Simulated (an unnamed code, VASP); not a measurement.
# WO2: VASP beside the unnamed code

One calculation is typed for both programs; each brings its own data sets. How far apart do they land? The cell is taken from a series of runs on this material, whose earlier steps may have relaxed, scaled, displaced or heated it; both programs get it as it stands.

Method: plane waves, with VASP 6.6.1 beside it; LDA, in the unnamed code.

### Step 1. Set-up

The cell holds 3 atoms: 1 W and 2 O. Its edges and angles: a = 2.904 Å, b = 2.821 Å, c = 28.700 Å, α = 90.0°, β = 90.0°, γ = 121.0°. Vacuum lies along c.

### Step 2. VASP: zone-centre phonons, LDA, pair 1

Second derivatives magnify differences that forces hide, and they need a tight electronic threshold.

Lines of VASP's logs that name or quote its potential files are left out.

INCAR reads:

```
SYSTEM = WO2
PREC = Accurate
ENCUT = 600
EDIFF = 1E-08
NELM = 120
ISMEAR = 0
SIGMA = 0.01
LREAL = .FALSE.
ALGO = Normal
GGA = PW92
NBANDS = 15
LASPH = .TRUE.
LORBIT = 11
LWAVE = .FALSE.
LCHARG = .FALSE.
ISIF = 2
IBRION = 8
GGA_COMPAT = .FALSE.
EFERMI = MIDGAP
NELMDL = -8
KPAR = 2
```

POSCAR reads:

```
WO2
1.0
    2.9044350314      0.0000000000      0.0000000000
   -1.4522175157      2.4185716547      0.0000000000
    0.0000000000      0.0000000000     28.7000000000
W O
1 2
Direct
    0.3324240221      0.6648480443      0.3484320557
    0.6671213222      0.3342426445      0.3902744998
    0.6671213222      0.3342426445      0.3065896116
```

KPOINTS reads:

```
Automatic mesh
0
Gamma
12 12 1
0 0 0
```

PAW data sets: W and O (LDA family, release 64).

Launch:

```bash
$ mpirun -np 2 vasp_std
```

Numbers of over 12 decimals in the logs are rounded to 6 here.

The log of the run:

```text
[banner, memory and clock lines left out]
running    2 mpi-ranks, on    1 nodes
 distrk:  each k-point on    1 cores,    2 groups
 distr:  one band on    1 cores,    1 groups

 POSCAR found type information on POSCAR W O
 POSCAR found :  2 types and       3 ions
|                                                                             |
|               ----> ADVICE to this user running VASP <----                  |
|                                                                             |
|     You enforced a specific xc type in the INCAR file but a different       |
|     [... a line on the potential file left out ...]
|     I HOPE YOU KNOW WHAT YOU ARE DOING!                                     |
|                                                                             |

 LDA part: xc-table for (Slater(with rela. corr.)+PW92), standard interpolation
 POSCAR, INCAR and KPOINTS ok, starting setup
 FFT: planning ... GRIDC
 FFT: planning ... GRID_SOFT
 FFT: planning ... GRID
 WAVECAR not read
 entering main loop
       N       E                     dE             d eps       ncg     rms          rms(c)
DAV:   1     0.174228939709E+03    0.17423E+03   -0.71166E+03  1306   0.987E+02
DAV:   2    -0.126083595235E+02   -0.18684E+03   -0.17088E+03  2201   0.213E+02
DAV:   3    -0.357473292189E+02   -0.23139E+02   -0.22922E+02  1880   0.978E+01
DAV:   4    -0.361212511771E+02   -0.37392E+00   -0.37227E+00  1579   0.146E+01
DAV:   5    -0.361258771603E+02   -0.46260E-02   -0.46211E-02  1696   0.144E+00
DAV:   6    -0.361259678546E+02   -0.90694E-04   -0.90691E-04  1647   0.200E-01
DAV:   7    -0.361259704125E+02   -0.25579E-05   -0.25578E-05  1780   0.281E-02
DAV:   8    -0.361259705030E+02   -0.90523E-07   -0.90532E-07  1619   0.496E-03    0.397E+01
DAV:   9    -0.320160798690E+02    0.41099E+01   -0.16648E+01  1717   0.361E+01    0.128E+01
DAV:  10    -0.317438415360E+02    0.27224E+00   -0.32488E+00  1717   0.183E+01    0.126E+01
DAV:  11    -0.315281974080E+02    0.21564E+00   -0.49560E-01  1919   0.751E+00    0.337E+00
DAV:  12    -0.315186077983E+02    0.95896E-02   -0.49926E-02  1661   0.223E+00    0.934E-01
DAV:  13    -0.315185506028E+02    0.57196E-04   -0.13080E-03  1909   0.288E-01    0.456E-01
DAV:  14    -0.315184629515E+02    0.87651E-04   -0.53641E-04  1892   0.198E-01    0.184E-01
[...]
DAV:  21    -0.315185924497E+02   -0.16702E-05   -0.35239E-08  1650   0.764E-04    0.548E-04
DAV:  22    -0.315185931239E+02   -0.67419E-06   -0.10321E-08  1350   0.355E-04    0.338E-04
DAV:  23    -0.315185934310E+02   -0.30713E-06   -0.73349E-09  1372   0.287E-04    0.120E-04
DAV:  24    -0.315185934745E+02   -0.43467E-07   -0.66924E-10  1317   0.130E-04    0.724E-05
DAV:  25    -0.315185935019E+02   -0.27405E-07   -0.44585E-10  1275   0.126E-04    0.220E-05
DAV:  26    -0.315185935250E+02   -0.23046E-07   -0.15478E-10  1205   0.650E-05    0.429E-05
DAV:  27    -0.315185935437E+02   -0.18727E-07   -0.11396E-10  1107   0.470E-05    0.137E-05
DAV:  28    -0.315185935492E+02   -0.55215E-08    0.30417E-11  1296   0.263E-05
   1 F= -.31518594E+02 E0= -.31518594E+02  d E =0.000000E+00
 Linear response reoptimize wavefunctions to high precision
DAV:   1    -0.315185935553E+02   -0.61045E-08    0.42890E-11  1149   0.238E-05
DAV:   2    -0.315185935553E+02   -0.43656E-10    0.55574E-11  1380   0.602E-06
 Linear response DOF=           6
 Linear response progress:
  Degree of freedom:   1/  6
       N       E                     dE             d eps       ncg     rms          rms(c)
RMM:   1    -0.106871160002E+00   -0.10687E+00   -0.80614E-02  4839   0.199E+00
RMM:   2    -0.101863351768E+00    0.50078E-02   -0.14461E-03  3431   0.420E-01    0.336E-01
RMM:   3    -0.101158791799E+00    0.70456E-03    0.14636E-04  3421   0.110E-01    0.202E-01
RMM:   4    -0.100819083446E+00    0.33971E-03   -0.10232E-04  3451   0.149E-01    0.178E-02
RMM:   5    -0.100916983223E+00   -0.97900E-04   -0.15941E-05  3542   0.218E-02    0.321E-03
RMM:   6    -0.100918942086E+00   -0.19589E-05    0.31300E-06  3717   0.266E-03    0.426E-04
RMM:   7    -0.100917897866E+00    0.10442E-05    0.16287E-06  3847   0.710E-04    0.237E-04
RMM:   8    -0.100917863863E+00    0.34003E-07    0.34873E-07  3903   0.195E-04    0.778E-05
RMM:   9    -0.100918042638E+00   -0.17877E-06   -0.39332E-07  3776   0.100E-04    0.190E-05
RMM:  10    -0.100917932005E+00    0.11063E-06   -0.26333E-08  3863   0.557E-05    0.430E-06
RMM:  11    -0.100917935129E+00   -0.31243E-08   -0.11593E-08  3955   0.343E-05    0.105E-06
 first order change of Fermi-energy   0.98197E-03
 force on displaced ion       1 direction 1 : -23.601  -0.012   0.000
 Linear response progress:
  Degree of freedom:   2/  6
       N       E                     dE             d eps       ncg     rms          rms(c)
RMM:   1    -0.107884474083E+00   -0.10788E+00   -0.82710E-02  2790   0.201E+00
RMM:   2    -0.103186651937E+00    0.46978E-02   -0.32105E-03  2004   0.414E-01    0.357E-01
RMM:   3    -0.102233640656E+00    0.95301E-03   -0.36358E-04  1998   0.116E-01    0.215E-01
RMM:   4    -0.101871736129E+00    0.36190E-03   -0.69737E-04  2050   0.158E-01    0.208E-02
RMM:   5    -0.101900924016E+00   -0.29188E-04   -0.10297E-05  2142   0.194E-02    0.871E-03
RMM:   6    -0.101917127755E+00   -0.16204E-04   -0.35389E-07  2186   0.984E-03    0.130E-03
[...]
RMM:   7    -0.152332305322E+00    0.44426E-05   -0.41208E-06  2132   0.879E-03    0.169E-03
RMM:   8    -0.152334020525E+00   -0.17152E-05   -0.40762E-06  2211   0.918E-03    0.979E-04
RMM:   9    -0.152335542913E+00   -0.15224E-05   -0.14164E-07  2200   0.332E-03    0.382E-04
RMM:  10    -0.152335454232E+00    0.88681E-07   -0.40024E-07  2323   0.172E-03    0.220E-04
RMM:  11    -0.152335877532E+00   -0.42330E-06   -0.69919E-07  2413   0.137E-03    0.113E-04
RMM:  12    -0.152336011267E+00   -0.13374E-06   -0.28673E-07  2390   0.534E-04    0.743E-05
RMM:  13    -0.152336101817E+00   -0.90550E-07   -0.23286E-07  2437   0.485E-04    0.501E-05
RMM:  14    -0.152336019662E+00    0.82155E-07   -0.24365E-07  2380   0.239E-04    0.286E-05
RMM:  15    -0.152336049656E+00   -0.29994E-07   -0.80557E-08  2418   0.234E-04    0.109E-05
RMM:  16    -0.152336089022E+00   -0.39366E-07   -0.11511E-07  2306   0.113E-04    0.500E-06
RMM:  17    -0.152336102166E+00   -0.13144E-07   -0.86769E-08  2354   0.116E-04    0.283E-06
RMM:  18    -0.152336091698E+00    0.10468E-07   -0.89157E-08  2348   0.662E-05    0.731E-07
RMM:  19    -0.152336094266E+00   -0.25685E-08   -0.57051E-08  2181   0.437E-05    0.393E-07
 first order change of Fermi-energy   0.18465E-04
 force on displaced ion       1 direction 3 :  -0.000   0.000 -48.700
 Linear response progress:
  Degree of freedom:   4/  6
       N       E                     dE             d eps       ncg     rms          rms(c)
RMM:   1    -0.350194221089E+00   -0.35019E+00    0.28088E-01  4637   0.431E+00
RMM:   2    -0.343130449479E+00    0.70638E-02   -0.66123E-03  3311   0.669E-01    0.265E-01
RMM:   3    -0.344164950130E+00   -0.10345E-02   -0.43698E-04  3147   0.149E-01    0.153E-01
RMM:   4    -0.345709844146E+00   -0.15449E-02   -0.35229E-04  3014   0.132E-01    0.199E-02
RMM:   5    -0.345523081822E+00    0.18676E-03   -0.16587E-05  3494   0.283E-02    0.324E-03
RMM:   6    -0.345464689311E+00    0.58393E-04   -0.65011E-07  3459   0.608E-03    0.802E-04
RMM:   7    -0.345466333300E+00   -0.16440E-05    0.12213E-08  3757   0.156E-03    0.255E-04
RMM:   8    -0.345467139043E+00   -0.80574E-06   -0.11819E-07  3987   0.363E-04    0.910E-05
RMM:   9    -0.345467716533E+00   -0.57749E-06   -0.15155E-07  3937   0.152E-04    0.408E-05
RMM:  10    -0.345467924349E+00   -0.20782E-06   -0.15480E-08  3954   0.109E-04    0.705E-06
RMM:  11    -0.345467916036E+00    0.83134E-08   -0.18460E-07  4050   0.866E-05    0.298E-06
RMM:  12    -0.345467926139E+00   -0.10104E-07   -0.16857E-07  3907   0.826E-05    0.145E-06
RMM:  13    -0.345467937415E+00   -0.11276E-07   -0.15989E-07  3831   0.814E-05    0.314E-07
RMM:  14    -0.345467938187E+00   -0.77169E-09   -0.17268E-07  3557   0.809E-05    0.151E-07
RMM:  15    -0.345467938747E+00   -0.55982E-09   -0.16916E-07  3440   0.808E-05    0.577E-08
 first order change of Fermi-energy  -0.48107E-03
 force on displaced ion       2 direction 1 : -12.758   0.001  -0.003
 Linear response progress:
  Degree of freedom:   5/  6
       N       E                     dE             d eps       ncg     rms          rms(c)
RMM:   1    -0.349678919106E+00   -0.34968E+00    0.27135E-01  2671   0.431E+00
RMM:   2    -0.342075152743E+00    0.76038E-02   -0.71801E-03  1931   0.686E-01    0.275E-01
RMM:   3    -0.343119283166E+00   -0.10441E-02   -0.44011E-04  1819   0.146E-01    0.159E-01
RMM:   4    -0.344670171418E+00   -0.15509E-02   -0.33327E-04  1816   0.130E-01    0.198E-02
RMM:   5    -0.344486483662E+00    0.18369E-03   -0.15811E-05  2061   0.278E-02    0.398E-03
RMM:   6    -0.344427226979E+00    0.59257E-04   -0.10609E-06  2116   0.708E-03    0.137E-03
RMM:   7    -0.344420267623E+00    0.69594E-05   -0.13624E-07  2170   0.191E-03    0.576E-04
RMM:   8    -0.344423248866E+00   -0.29812E-05   -0.15921E-08  2260   0.542E-04    0.101E-04
RMM:   9    -0.344423439069E+00   -0.19020E-06   -0.58962E-09  2299   0.161E-04    0.390E-05
RMM:  10    -0.344423635470E+00   -0.19640E-06   -0.51774E-09  2351   0.102E-04    0.194E-05
RMM:  11    -0.344423666059E+00   -0.30589E-07   -0.42403E-09  2348   0.898E-05    0.526E-06
RMM:  12    -0.344423640448E+00    0.25611E-07    0.10954E-08  2372   0.856E-05    0.354E-06
RMM:  13    -0.344423671553E+00   -0.31104E-07    0.45124E-08  2407   0.840E-05    0.220E-06
RMM:  14    -0.344423662604E+00    0.89488E-08   -0.96730E-09  2453   0.852E-05    0.826E-07
 first order change of Fermi-energy  -0.19064E+00
 force on displaced ion       2 direction 2 :   0.000 -13.952  -1.338
 Linear response progress:
  Degree of freedom:   6/  6
       N       E                     dE             d eps       ncg     rms          rms(c)
RMM:   1    -0.415553676721E+00   -0.41555E+00    0.24704E-01  2511   0.427E+00
RMM:   2    -0.401526681800E+00    0.14027E-01   -0.76189E-03  2006   0.723E-01    0.615E-01
RMM:   3    -0.401702323658E+00   -0.17564E-03   -0.28381E-03  2149   0.364E-01    0.323E-01
RMM:   4    -0.402432688597E+00   -0.73036E-03   -0.92759E-04  2181   0.171E-01    0.195E-01
RMM:   5    -0.402670582247E+00   -0.23789E-03   -0.58260E-04  2170   0.163E-01    0.245E-02
RMM:   6    -0.402424791072E+00    0.24579E-03   -0.37284E-05  2145   0.424E-02    0.109E-02
RMM:   7    -0.402360183289E+00    0.64608E-04   -0.44325E-06  2197   0.137E-02    0.163E-03
RMM:   8    -0.402337840660E+00    0.22343E-04   -0.28574E-07  2146   0.254E-03    0.109E-03
RMM:   9    -0.402313957190E+00    0.23883E-04   -0.79246E-07  2161   0.331E-03    0.515E-04
RMM:  10    -0.402295458029E+00    0.18499E-04   -0.93976E-07  2307   0.310E-03    0.204E-04
RMM:  11    -0.402292030676E+00    0.34274E-05   -0.85202E-08  2336   0.798E-04    0.131E-04
RMM:  12    -0.402288928157E+00    0.31025E-05   -0.10646E-07  2453   0.745E-04    0.674E-05
RMM:  13    -0.402287427770E+00    0.15004E-05   -0.38405E-08  2455   0.470E-04    0.413E-05
RMM:  14    -0.402286469819E+00    0.95795E-06   -0.51048E-09  2446   0.284E-04    0.193E-05
RMM:  15    -0.402285949987E+00    0.51983E-06    0.10763E-07  2433   0.264E-04    0.959E-06
RMM:  16    -0.402285824213E+00    0.12577E-06   -0.77605E-08  2357   0.130E-04    0.602E-06
RMM:  17    -0.402285676482E+00    0.14773E-06    0.14273E-09  2372   0.135E-04    0.275E-06
RMM:  18    -0.402285626233E+00    0.50249E-07   -0.28148E-08  2341   0.113E-04    0.142E-06
RMM:  19    -0.402285629775E+00   -0.35425E-08   -0.61390E-09  2310   0.841E-05    0.742E-07
 first order change of Fermi-energy  -0.17621E+01
 force on displaced ion       2 direction 3 :  -0.000  -1.340 -27.983
 Linear response finished
```

OUTCAR, selected parts (step 2):

```text
ion  position               nearest neighbor table
   1  0.332  0.665  0.348-   2 2.02   3 2.02   2 2.05   3 2.05   2 2.05   3 2.05
   2  0.667  0.334  0.390-   1 2.02   1 2.05   1 2.05
   3  0.667  0.334  0.307-   1 2.02   1 2.05   1 2.05

  LATTYP: Found a base centered orthorhombic cell.
 ALAT       =     2.9044350314
 B/A-ratio  =     1.6654334689
 C/A-ratio  =     9.8814398290

 Subroutine GETGRP returns: Found  4 space group operations
 (whereof  2 operations were pure point group operations)

The static configuration has the point symmetry C_1h.
 The point group associated with its full space group is C_2v.

 Found     43 irreducible k-points:

   k-points           NKPTS =     43   k-points in BZ     NKDIM =     43   number of bands    NBANDS=     15

   dimension x,y,z NGX =    24 NGY =   24 NGZ =  240
   dimension x,y,z NGXF=    48 NGYF=   48 NGZF=  480

   ENCUT  =  600.0 eV  44.10 Ry    6.64 a.u.   5.80  5.63 57.32*2*pi/ulx,y,z

   NELECT =      18.0000    total number of electrons

 k-points in reciprocal lattice and weights: Automatic mesh
   0.00000000  0.00000000  0.00000000       0.007
   0.08333333  0.00000000  0.00000000       0.028
   0.16666667  0.00000000  0.00000000       0.028
   0.25000000  0.00000000  0.00000000       0.028
   0.33333333  0.00000000  0.00000000       0.028
   0.41666667  0.00000000  0.00000000       0.028
   0.50000000  0.00000000  0.00000000       0.014
   0.00000000  0.08333333  0.00000000       0.014
   0.08333333  0.08333333  0.00000000       0.028
[...]
0.16666667  0.41666667  0.00000000       0.014
   0.00000000  0.50000000  0.00000000       0.007

 average (electrostatic) potential at core
       1 -52.2658       2 -82.2541       3 -82.2541

  Total       -4.2318240     -1.4007390      0.2576165      0.0000000      0.0000000      0.0000000
  in kB      -33.6306808    -11.1317971      2.0473011      0.0000000      0.0000000      0.0000000
  external PRESSURE =     -14.2383922 kB  Pullay stress =       0.0000000 kB

  energy-cutoff  :      600.00
  volume of cell :      201.61
      direct lattice vectors                 reciprocal lattice vectors
     2.904435031  0.000000000  0.000000000     0.344301039  0.206733590  0.000000000
    -1.452217516  2.418571655  0.000000000     0.000000000  0.413467179  0.000000000
     0.000000000  0.000000000 28.700000000     0.000000000  0.000000000  0.034843206

 POSITION                                       TOTAL-FORCE (eV/Angst)
 -----------------------------------------------------------------------------------
     -0.00000      1.60798     10.00000        -0.000000     -0.046153      0.000000
      1.45222      0.80839     11.20088         0.000000      0.023076      0.143435
      1.45222      0.80839      8.79912         0.000000      0.023076     -0.143435
 -----------------------------------------------------------------------------------
    total drift:                                0.000000      0.000065      0.000054

 Eigenvectors and eigenvalues of the dynamical matrix
 ----------------------------------------------------

   1 f  =   22.011230 THz   138.300637 2PiTHz  734.215600 cm-1    91.031092 meV
             X         Y         Z           dx          dy          dz
     -0.000000  1.607983 10.000000     0.000000    0.029453    0.000000
      1.452218  0.808390 11.200878     0.000000   -0.049998   -0.705029
      1.452218  0.808390  8.799122    -0.000000   -0.049998    0.705029

   2 f  =   20.965816 THz   131.732109 2PiTHz  699.344355 cm-1    86.707610 meV
             X         Y         Z           dx          dy          dz
     -0.000000  1.607983 10.000000     0.000000    0.000000    0.382424
      1.452218  0.808390 11.200878     0.000000   -0.082689   -0.648104
      1.452218  0.808390  8.799122    -0.000000    0.082689   -0.648104

   3 f  =   15.274944 THz    95.975306 2PiTHz  509.517300 cm-1    63.172066 meV
             X         Y         Z           dx          dy          dz
     -0.000000  1.607983 10.000000    -0.000000   -0.383876   -0.000000
      1.452218  0.808390 11.200878    -0.000000    0.650681   -0.054162
      1.452218  0.808390  8.799122     0.000000    0.650681    0.054162

   4 f  =   14.942752 THz    93.888079 2PiTHz  498.436553 cm-1    61.798229 meV
             X         Y         Z           dx          dy          dz
     -0.000000  1.607983 10.000000    -0.000000    0.000000   -0.045044
      1.452218  0.808390 11.200878    -0.000000   -0.702255    0.076308
      1.452218  0.808390  8.799122     0.000000    0.702255    0.076308

   5 f  =   14.540757 THz    91.362273 2PiTHz  485.027459 cm-1    60.135714 meV
             X         Y         Z           dx          dy          dz
     -0.000000  1.607983 10.000000    -0.385210    0.000000    0.000000
      1.452218  0.808390 11.200878     0.652539    0.000000   -0.000000
      1.452218  0.808390  8.799122     0.652539   -0.000000   -0.000000

   6 f  =   14.480687 THz    90.984838 2PiTHz  483.023718 cm-1    59.887281 meV
             X         Y         Z           dx          dy          dz
     -0.000000  1.607983 10.000000     0.000000   -0.000000   -0.000000
      1.452218  0.808390 11.200878     0.707107   -0.000000    0.000000
      1.452218  0.808390  8.799122    -0.707107    0.000000    0.000000

   7 f/i=    0.000790 THz     0.004965 2PiTHz    0.026358 cm-1     0.003268 meV
             X         Y         Z           dx          dy          dz
     -0.000000  1.607983 10.000000     0.000000   -0.000000   -0.922888
      1.452218  0.808390 11.200878     0.000000    0.000011   -0.272284
      1.452218  0.808390  8.799122     0.000000   -0.000011   -0.272284

   8 f/i=    0.001045 THz     0.006563 2PiTHz    0.034842 cm-1     0.004320 meV
             X         Y         Z           dx          dy          dz
     -0.000000  1.607983 10.000000    -0.000000   -0.922915    0.000000
      1.452218  0.808390 11.200878    -0.000000   -0.272239    0.000029
      1.452218  0.808390  8.799122    -0.000000   -0.272239   -0.000029

   9 f/i=    0.002775 THz     0.017433 2PiTHz    0.092549 cm-1     0.011475 meV
             X         Y         Z           dx          dy          dz
     -0.000000  1.607983 10.000000     0.922829   -0.000000    0.000000
      1.452218  0.808390 11.200878     0.272385   -0.000000    0.000000
      1.452218  0.808390  8.799122     0.272385   -0.000000    0.000000

 ELASTIC MODULI CONTR FROM IONIC RELAXATION (kBar)
 Direction    XX          YY          ZZ          XY          YZ          ZX
 --------------------------------------------------------------------------------
 XX         -84.5614    -75.0861   -240.3729      0.0000     -0.0000     -0.0000
 YY         -75.0861    -95.9286   -245.5094      0.0000      0.0000      0.0000
 ZZ        -240.3729   -245.5094   -718.4364      0.0000     -0.0000      0.0000
 XY           0.0000      0.0000      0.0000     -0.6119      0.0000      0.0000
 YZ          -0.0000     -0.0000     -0.0000      0.0000   -300.7549      0.0000
 ZX          -0.0000      0.0000      0.0000      0.0000      0.0000   -341.9436
 --------------------------------------------------------------------------------
```

(Continued in part 2 of 3.)

[Lines on the potential files, build, host, timing and source positions are cut from VASP's logs without a mark.]

[Logs are printed without paths, hosts, clocks, repeated set-up lines and the standing remarks that a program may print on its own settings, such as how far it seeks lower states.]

[Hosts, paths, dates, database ids (printed as entryN), source tags and the programs' standing remarks are cut or masked in the printed files.]

[VASP runs that did not converge can be left out without a line of their own.]
